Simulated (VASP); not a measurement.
The cell holds one MgS (rock salt) (110) slab, with vacuum along c, ions free to move until forces fall under 0.03 eV/Å, no reconstruction beyond this cell, dipole correction on. Ionisation potential and electron affinity count from the cell's own band edges, surface states included.

Given:

```xyz
16
Lattice="3.6929 0.0000 0.0000 0.0000 5.2226 0.0000 0.0000 0.0000 29.8370" Properties=species:S:1:pos:R:3 pbc="T T T"
Mg     0.0000     0.0000     8.7157
Mg     1.8465     2.6113    10.0973
Mg     0.0000     0.0000    12.2395
Mg     1.8465     2.6113    13.9266
Mg     0.0000     0.0000    15.9104
Mg     1.8465     2.6113    17.5975
Mg     0.0000     0.0000    19.7397
Mg     1.8465     2.6113    21.1214
S      1.8465     0.0000    10.3251
S      0.0000     2.6113     8.3778
S      1.8465     0.0000    14.0173
S      0.0000     2.6113    12.1192
S      1.8465     0.0000    17.7178
S      0.0000     2.6113    15.8198
S      1.8465     0.0000    21.4592
S      0.0000     2.6113    19.5119
```

Method: PBE GGA, VASP's PBE PAW potentials (set 64) (plane waves; VASP). Settings: 400 eV cut-off, 6×4×1 Γ-centred mesh, Gaussian smearing of 0.050 eV, potentials Mg S.

Slab and bulk use different k-meshes, so the surface energy is good to a few per cent at best.

Task: Predict its surface energy, ionisation potential, electron affinity, band gap (on the k-mesh).

Result: 
| Quantity | Result |
|---|---|
| surface energy | 0.90 J/m^2 |
| ionisation potential | 5.11 eV |
| electron affinity | 3.34 eV |
| band gap (on the k-mesh) | 1.77 eV |

The cell is a thin slab with vacuum, built from MgS (rock salt): (110) face.
